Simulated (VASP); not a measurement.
A VASP calculation is set up with these files.

INCAR:
```
SYSTEM = BP
PREC = Accurate
ENCUT = 520
EDIFF = 1E-6
NELM = 100
ALGO = Normal
LREAL = .FALSE.
LASPH = .TRUE.
ISMEAR = 0
SIGMA = 0.05
GGA = PE
LWAVE = .FALSE.
LCHARG = .FALSE.
ISIF = 2
IBRON = 2
NSW = 10
POTIM = 0.5
ISYM = 0
```

File POSCAR:
```
BP
1
    0.0000000000     2.2700000000     2.2700000000
    2.2700000000     0.0000000000     2.2700000000
    2.2700000000     2.2700000000     0.0000000000
B P
1 1
Direct
 -0.0154185022   0.0154185022   0.0374449339
  0.2500000000   0.2500000000   0.2500000000
```

KPOINTS:
```
Automatic mesh
0
Gamma
8 8 8
0 0 0
```

POTCAR, in this order: B P (PBE.64 set). Program: vasp_std.

Output

### Question
Read input and log: which fault does this run have?
(A) IBRION is misspelt, so VASP ignores the line and takes its default
(B) LDAUL, LDAUU and LDAUJ hold more entries than there are species
(C) MAGMOM holds more values than there are atoms
(D) the lattice was typed in bohr, and VASP reads ångström

### Answer
A, IBRION is misspelt, so VASP ignores the line and takes its default. The run ends without an error. Against the sound run, the energy per atom (σ→0) goes up by 0.080 eV/atom; the pressure rises by 1.46 GPa.

To mend it, set IBRION = 2, set NSW = 40, set EDIFFG = -0.01, remove IBRON, remove POTIM, remove ISYM.

The mended run (PBE GGA, plane waves, VASP's PBE PAW potentials (set 64)) converges, and its OSZICAR ends with
```
   7 F= -.12928777E+02 E0= -.12928777E+02  d E =-.612669E-04
```

The compound is BP in the zinc blende structure. The cell was not relaxed at this level, atoms are displaced from their ideal sites.
